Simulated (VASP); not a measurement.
VASP runs on Ga (space group Cmce) share one base input (PBE GGA, plane waves, VASP's PBE PAW potentials (set 64)) and change the settings named in each case.

**INCAR**
```
SYSTEM  =  Ga
PREC  =  Accurate; ENCUT  =  300; LREAL  =  .FALSE.
LASPH  =  .TRUE.
EDIFF  =  1E-6; NELM  =  100; ALGO  =  Normal
LMAXMIX  =  4
ISMEAR  =  -1; SIGMA  =  0.136
GGA  =  PE
ISIF  =  2
LWAVE  =  .FALSE.; LCHARG  =  .FALSE.
```

File POSCAR:
```
Ga
1
    2.2315370000    -3.8255830000     0.0000000000
    2.2315370000     3.8255830000     0.0000000000
    0.0000000000     0.0000000000     4.5873880000
Ga
4
Direct
  0.6557000000   0.3443000000   0.4154000000
  0.3443000000   0.6557000000   0.5846000000
  0.8443000000   0.1557000000   0.9154000000
  0.1557000000   0.8443000000   0.0846000000
```

File KPOINTS:
```
Automatic mesh
0
Gamma
6 6 5
```

POTCAR, in this order: Ga_d (PBE.64 set). Program: vasp_std.

```tsv
change	E(σ→0) (eV/atom)	pressure (GPa)	largest force (eV/Å)	−TS (eV)
base run	-2.9030	1.92	0.025	-0.0548
GGA = PS	-3.3497	___	___	___
GGA_COMPAT = .FALSE., LNONCOLLINEAR = .TRUE., LSORBIT = .TRUE., MAGMOM = 0.0 0.0 0.0 0.0 0.0 0.0 0.0 0.0 0.0 0.0 0.0 0.0, program vasp_ncl	-2.9088	___	___	___
KPOINTS 4×4×4 Γ-centred mesh	-2.9202	2.12	0.122	-0.0619
```

Complete the blanks.

- GGA = PS, pressure (GPa): -1.60
- GGA = PS, largest force (eV/Å): 0.013
- GGA = PS, −TS (eV): -0.0554
- GGA_COMPAT = .FALSE., LNONCOLLINEAR = .TRUE., LSORBIT = .TRUE., MAGMOM = 0.0 0.0 0.0 0.0 0.0 0.0 0.0 0.0 0.0 0.0 0.0 0.0, program vasp_ncl, pressure (GPa): 1.98
- GGA_COMPAT = .FALSE., LNONCOLLINEAR = .TRUE., LSORBIT = .TRUE., MAGMOM = 0.0 0.0 0.0 0.0 0.0 0.0 0.0 0.0 0.0 0.0 0.0 0.0, program vasp_ncl, largest force (eV/Å): 0.026
- GGA_COMPAT = .FALSE., LNONCOLLINEAR = .TRUE., LSORBIT = .TRUE., MAGMOM = 0.0 0.0 0.0 0.0 0.0 0.0 0.0 0.0 0.0 0.0 0.0 0.0, program vasp_ncl, −TS (eV): -0.0546

Energies of different potentials or functionals have different zeros.  At 300 eV the pressure can carry a Pulay error.

Left out are runs that ran out of time, are held back, or changed the cell or the kind of run, fixed moments of cells without a moment, rows past the twelfth, gaps on odd meshes, pressures of charged cells and columns that move by less than the noise.

The structure comes from a computed database's Ga entry; how it stands against other phases isn't given here. The cell was not relaxed at this level, its lattice was scaled by up to 2.5 %.
